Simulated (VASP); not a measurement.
These are PBE GGA, VASP's PBE PAW potentials (set 64) (plane waves; VASP 6.6.1) values and carry that method's errors.

A VASP calculation is set up with these files.

### POSCAR
```
ZrSe2
1
    1.8850000000    -3.2649160000     0.0000000000
    1.8850000000     3.2649160000     0.0000000000
    0.0000000000     0.0000000000     6.1400000000
Zr Se
1 2
Direct
  0.0000000000   0.0000000000   0.0000000000
  0.3333330000   0.6666670000   0.2550000000
  0.6666670000   0.3333330000   0.7450000000
```

**INCAR**
```
EDIFF = 1E-6   # SCF stop (eV)
LASPH = .TRUE.   # aspherical one-centre terms
NELM = 100   # most electronic steps
SIGMA = 0.05   # width (eV)
LREAL = .FALSE.   # projection in real space or not
ISMEAR = 0   # Gaussian
LCHARG = .FALSE.
LWAVE = .FALSE.
ISIF = 2
ENCUT = 400
PREC = Accurate
ALGO = Conjugate
SYSTEM = ZrSe2
LMAXMIX = 4   # l cut-off of mixed one-centre charges
GGA = PE   # PBE
```

### KPOINTS
```
Regular mesh
0
G
7 7 4
```

POTCAR, in this order: Zr_sv Se (PBE.64 set). Program: vasp_std.

Problem. What will the output report for the number of irreducible k-points (NKPTS), largest plane-wave count, number of space-group operations, FFT grid (NGX, NGY, NGZ)?

Solution. 
The number of irreducible k-points (NKPTS) is 28. The largest plane-wave count is 1396. The number of space-group operations is 12 and the FFT grid (NGX, NGY, NGZ) comes out as 28 × 28 × 40.

The compound is ZrSe2 in the 1T layered structure. The cell was not relaxed at this level. The run is one of a series of settings (ALGO = Conjugate against the base run), some of them coarse on purpose.
